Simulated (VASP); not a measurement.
Calculation: LDA (Ceperley-Alder, Perdew-Zunger), VASP's LDA PAW potentials (set 64) (plane waves; VASP 6.6.1).

The input files of a VASP run:

File POSCAR:
```
ZrSiTe
1
    3.6904562507    -0.0000000000     0.0000000000
    0.0000000000     3.6904562507     0.0000000000
    0.0000000000     0.0000000000     8.9115698303
Zr Si Te
2 2 2
Direct
  0.0000000000   0.5000000000   0.2655453591
  0.5000000000   0.0000000000   0.7344546409
  0.5000000000   0.5000000000   0.5000000000
  0.0000000000   0.0000000000   0.5000000000
  0.5000000000   0.0000000000   0.1298969990
  0.0000000000   0.5000000000   0.8701030010
```

### KPOINTS
```
Regular mesh
0
gamma
6 6 3
```

INCAR:
```
ALGO = Normal
EDIFF = 1E-6
EDIFFG = -0.02
ENCUT = 400
IBRION = 2
ISIF = 3
ISMEAR = 0
LASPH = .True.
LCHARG = .False.
LMAXMIX = 4
LREAL = .False.
LWAVE = .False.
NELM = 100
NSW = 60
PREC = Accurate
SIGMA = 0.05
SYSTEM = ZrSiTe
```

POTCAR, in this order: Zr_sv Si Te (LDA.64 set). Program: vasp_std.

The run wrote:

**OSZICAR**
```
       N       E                     dE             d eps       ncg     rms          rms(c)
DAV:   1     0.284374302526E+03    0.28437E+03   -0.18548E+04  1040   0.127E+03
DAV:   2    -0.203572192107E+02   -0.30473E+03   -0.30130E+03  1256   0.339E+02
DAV:   3    -0.443084418795E+02   -0.23951E+02   -0.23697E+02  1844   0.747E+01
DAV:   4    -0.455587940954E+02   -0.12504E+01   -0.12484E+01  1448   0.170E+01
DAV:   5    -0.456179577334E+02   -0.59164E-01   -0.59141E-01  1640   0.291E+00    0.220E+01
DAV:   6    -0.435281933331E+02    0.20898E+01   -0.10531E+01  1200   0.147E+01    0.933E+00
DAV:   7    -0.434941942963E+02    0.33999E-01   -0.87373E-01  1596   0.446E+00    0.345E+00
DAV:   8    -0.434749106156E+02    0.19284E-01   -0.10675E-01  1386   0.153E+00    0.111E+00
DAV:   9    -0.434730958671E+02    0.18147E-02   -0.20646E-02  1334   0.665E-01    0.476E-01
DAV:  10    -0.434727781493E+02    0.31772E-03   -0.38618E-03  1308   0.356E-01    0.392E-02
DAV:  11    -0.434727678998E+02    0.10249E-04   -0.17048E-04  1472   0.819E-02    0.248E-02
DAV:  12    -0.434727659420E+02    0.19578E-05   -0.13198E-05  1436   0.203E-02    0.123E-02
DAV:  13    -0.434727658151E+02    0.12696E-06   -0.12472E-06   832   0.772E-03
   1 F= -.43472766E+02 E0= -.43472766E+02  d E =-.434728E+02
       N       E                     dE             d eps       ncg     rms          rms(c)
DAV:   1    -0.434736995744E+02   -0.93363E-03   -0.46923E-02  1086   0.155E+00    0.230E-01
DAV:   2    -0.434732004301E+02    0.49914E-03   -0.21944E-03  1296   0.304E-01    0.897E-02
DAV:   3    -0.434730300443E+02    0.17039E-03   -0.35132E-04  1478   0.120E-01    0.389E-02
DAV:   4    -0.434730135633E+02    0.16481E-04   -0.88297E-05  1640   0.443E-02    0.154E-02
DAV:   5    -0.434730129455E+02    0.61775E-06   -0.95538E-06  1494   0.165E-02
   2 F= -.43473013E+02 E0= -.43473013E+02  d E =-.247130E-03
       N       E                     dE             d eps       ncg     rms          rms(c)
DAV:   1    -0.434731612785E+02   -0.14772E-03   -0.93329E-03  1086   0.691E-01    0.102E-01
DAV:   2    -0.434730609524E+02    0.10033E-03   -0.42051E-04  1308   0.133E-01    0.395E-02
DAV:   3    -0.434730272481E+02    0.33704E-04   -0.71150E-05  1480   0.538E-02    0.172E-02
DAV:   4    -0.434730242348E+02    0.30134E-05   -0.17473E-05  1624   0.197E-02    0.704E-03
DAV:   5    -0.434730241020E+02    0.13276E-06   -0.15898E-06   852   0.760E-03
   3 F= -.43473024E+02 E0= -.43473024E+02  d E =-.258287E-03
       N       E                     dE             d eps       ncg     rms          rms(c)
DAV:   1    -0.434734270672E+02   -0.40283E-03   -0.26506E-02  1060   0.117E+00    0.124E-01
DAV:   2    -0.434732503404E+02    0.17673E-03   -0.11119E-03  1228   0.217E-01    0.540E-02
DAV:   3    -0.434731824174E+02    0.67923E-04   -0.15898E-04  1502   0.793E-02    0.220E-02
DAV:   4    -0.434731774566E+02    0.49609E-05   -0.30474E-05  1618   0.249E-02    0.102E-02
DAV:   5    -0.434731768688E+02    0.58773E-06   -0.58375E-06  1372   0.139E-02
   4 F= -.43473177E+02 E0= -.43473177E+02  d E =-.152767E-03
       N       E                     dE             d eps       ncg     rms          rms(c)
DAV:   1    -0.434750327152E+02   -0.18553E-02   -0.18219E-01  1044   0.307E+00    0.322E-01
DAV:   2    -0.434738221064E+02    0.12106E-02   -0.74964E-03  1218   0.564E-01    0.141E-01
DAV:   3    -0.434733569577E+02    0.46515E-03   -0.11106E-03  1498   0.209E-01    0.580E-02
DAV:   4    -0.434733262300E+02    0.30728E-04   -0.20959E-04  1612   0.652E-02    0.269E-02
DAV:   5    -0.434733226318E+02    0.35983E-05   -0.45161E-05  1714   0.374E-02    0.224E-02
DAV:   6    -0.434733238890E+02   -0.12572E-05   -0.84554E-06  1360   0.162E-02    0.365E-03
DAV:   7    -0.434733239602E+02   -0.71185E-07   -0.60894E-07   674   0.509E-03
   5 F= -.43473324E+02 E0= -.43473324E+02  d E =-.299858E-03
       N       E                     dE             d eps       ncg     rms          rms(c)
DAV:   1    -0.434733962349E+02   -0.72346E-04   -0.50275E-02  1044   0.165E+00    0.684E-02
DAV:   2    -0.434734992728E+02   -0.10304E-03   -0.16217E-03  1196   0.276E-01    0.294E-02
DAV:   3    -0.434734878326E+02    0.11440E-04   -0.57558E-05  1518   0.434E-02    0.193E-02
DAV:   4    -0.434734847409E+02    0.30918E-05   -0.10752E-05  1606   0.170E-02    0.846E-03
DAV:   5    -0.434734844772E+02    0.26363E-06   -0.12702E-06   736   0.767E-03
   6 F= -.43473484E+02 E0= -.43473484E+02  d E =-.160517E-03
       N       E                     dE             d eps       ncg     rms          rms(c)
DAV:   1    -0.434734213554E+02    0.63385E-04   -0.69296E-02  1044   0.193E+00    0.806E-02
DAV:   2    -0.434735626810E+02   -0.14133E-03   -0.22192E-03  1200   0.323E-01    0.338E-02
DAV:   3    -0.434735469046E+02    0.15776E-04   -0.79570E-05  1552   0.506E-02    0.223E-02
DAV:   4    -0.434735429092E+02    0.39953E-05   -0.14260E-05  1612   0.196E-02    0.995E-03
DAV:   5    -0.434735425848E+02    0.32442E-06   -0.20465E-06   868   0.898E-03
   7 F= -.43473543E+02 E0= -.43473543E+02  d E =-.218625E-03
       N       E                     dE             d eps       ncg     rms          rms(c)
DAV:   1    -0.434736224948E+02   -0.79586E-04   -0.81212E-03  1044   0.566E-01    0.590E-02
DAV:   2    -0.434736370776E+02   -0.14583E-04   -0.31002E-04  1318   0.954E-02    0.305E-02
DAV:   3    -0.434736330676E+02    0.40099E-05   -0.78457E-06  1234   0.156E-02    0.221E-02
DAV:   4    -0.434736308923E+02    0.21753E-05   -0.63826E-06  1304   0.148E-02    0.515E-03
DAV:   5    -0.434736309185E+02   -0.26148E-07   -0.55004E-07   652   0.396E-03
   8 F= -.43473631E+02 E0= -.43473631E+02  d E =-.883336E-04
```

**OUTCAR**
```
------------------------ aborting loop because EDIFF is reached ----------------------------------------
  FORCE on cell =-STRESS in cart. coord.  units (eV):
  Direction    XX          YY          ZZ          XY          YZ          ZX
  --------------------------------------------------------------------------------------
  Total        0.0021126      0.0021126     -0.0216619      0.0000000      0.0000000      0.0000000
  in kB        0.0279295      0.0279295     -0.2863848      0.0000000      0.0000000      0.0000000
  external PRESSURE =      -0.0768420 kB  Pullay stress =       0.0000000 kB
  volume of cell :      121.19
      direct lattice vectors                 reciprocal lattice vectors
     3.698321418  0.000000000  0.000000000     0.270392940  0.000000000  0.000000000
     0.000000000  3.698321418 -0.000000000     0.000000000  0.270392940  0.000000000
     0.000000000 -0.000000000  8.860282805     0.000000000  0.000000000  0.112863215
  FREE ENERGIE OF THE ION-ELECTRON SYSTEM (eV)
  ---------------------------------------------------
  free  energy   TOTEN  =       -43.4736309185 eV

  energy  without entropy=      -43.4736307944  energy(sigma->0) =      -43.47363086

 reached required accuracy - stopping structural energy minimisation
```
(Selected blocks of OUTCAR.)

CONTCAR:
```
ZrSiTe
   1.00000000000000
     3.6983214182994768    0.0000000000000000    0.0000000000000000
     0.0000000000000000    3.6983214182994768   -0.0000000000000000
     0.0000000000000000   -0.0000000000000000    8.8602828054744638
  Zr              Si              Te
     2     2     2
Direct
     0.0000000000000000    0.5000000000000000    0.2643580152955483
     0.5000000000000000    0.0000000000000000    0.7356419847044517
     0.5000000000000000    0.5000000000000000    0.5000000000000000
     0.0000000000000000    0.0000000000000000    0.5000000000000000
     0.5000000000000000    0.0000000000000000    0.1292082794644789
     0.0000000000000000    0.5000000000000000    0.8707917205355212
```

The structure comes from a computed database's ZrSiTe entry (P4/nmm); how it stands against other phases isn't given here. This run relaxes it. Symmetry was kept, so distortions that lower it aren't found. The start is the result of an earlier pass.
